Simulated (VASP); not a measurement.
VASP input:

**POSCAR**
```
InAgTe2
1
   -3.2525542391     3.2525542391     6.4199152900
    3.2525542391    -3.2525542391     6.4199152900
    3.2525542391     3.2525542391    -6.4199152900
Ag In Te
2 2 4
Direct
  0.7500000000   0.2500000000   0.5000000000
  0.0000000000   0.0000000000   0.0000000000
  0.2500000000   0.7500000000   0.5000000000
  0.5000000000   0.5000000000   0.0000000000
  0.1212820820   0.1250000000   0.4962820820
  0.6287179180   0.6250000000   0.5037179180
  0.3750000000   0.8787179180   0.0037179180
  0.8750000000   0.3712820820   0.9962820820
```

**INCAR**
```
SYSTEM = InAgTe2
PREC = Accurate; ENCUT = 400; LREAL = F
LASPH = T
EDIFF = 1E-6; NELM = 100; ALGO = Normal
LMAXMIX = 4; LMIXTAU = T
ISMEAR = 0; SIGMA = 0.05
METAGGA = R2SCAN
IBRION = 2; NSW = 60; ISIF = 3
EDIFFG = -0.02
LWAVE = F; LCHARG = F
```

File KPOINTS:
```
Automatic mesh
0
Gamma
5 5 5
0 0 0
```

POTCAR, in this order: Ag In_d Te (PBE.64 set). Program: vasp_std.

Question: Write an equivalent input for the unnamed code.

Answer: One equivalent input (not run):
Unnamed-code input:
```yaml
crystal:
  lattice:
    - [-3.2525542, 3.2525542, 6.4199153]
    - [3.2525542, -3.2525542, 6.4199153]
    - [3.2525542, 3.2525542, -6.4199153]
  atoms:
    - { symbol: Ag, position: [0.7500000, 0.2500000, 0.5000000] }
    - { symbol: Ag, position: [0.0000000, 0.0000000, 0.0000000] }
    - { symbol: In, position: [0.2500000, 0.7500000, 0.5000000] }
    - { symbol: In, position: [0.5000000, 0.5000000, 0.0000000] }
    - { symbol: Te, position: [0.1212821, 0.1250000, 0.4962821] }
    - { symbol: Te, position: [0.6287179, 0.6250000, 0.5037179] }
    - { symbol: Te, position: [0.3750000, 0.8787179, 0.0037179] }
    - { symbol: Te, position: [0.8750000, 0.3712821, 0.9962821] }
kpoints:
  mp_grid: { grid: [5, 5, 5] }
hamiltonian:
  xc: r2scan
  pseudopotentials: { kind: paw }
scf:
  occupations: { method: gaussian, width: 0.05 }
  max_iter: 100
relax:
  max_steps: 60
  f_tol: 0.02
  cell: {}
output: { forces: true, stress: true, eigenvalues: true }
```
The two are equivalent in intent, not identical: each code has its own PAW files, so the cut-off isn't converted (ENCUT is set for VASP's; basis.ecutwfc is left out, and the unnamed code then takes the one that its files recommend); the unnamed code stops its SCF on the density residual and VASP on the energy change (EDIFF).

The structure was generated: InAgTe2 was put into the chalcopyrite type (I-42d), which need not be its known phase. It was relaxed first. The start is the result of an earlier pass.
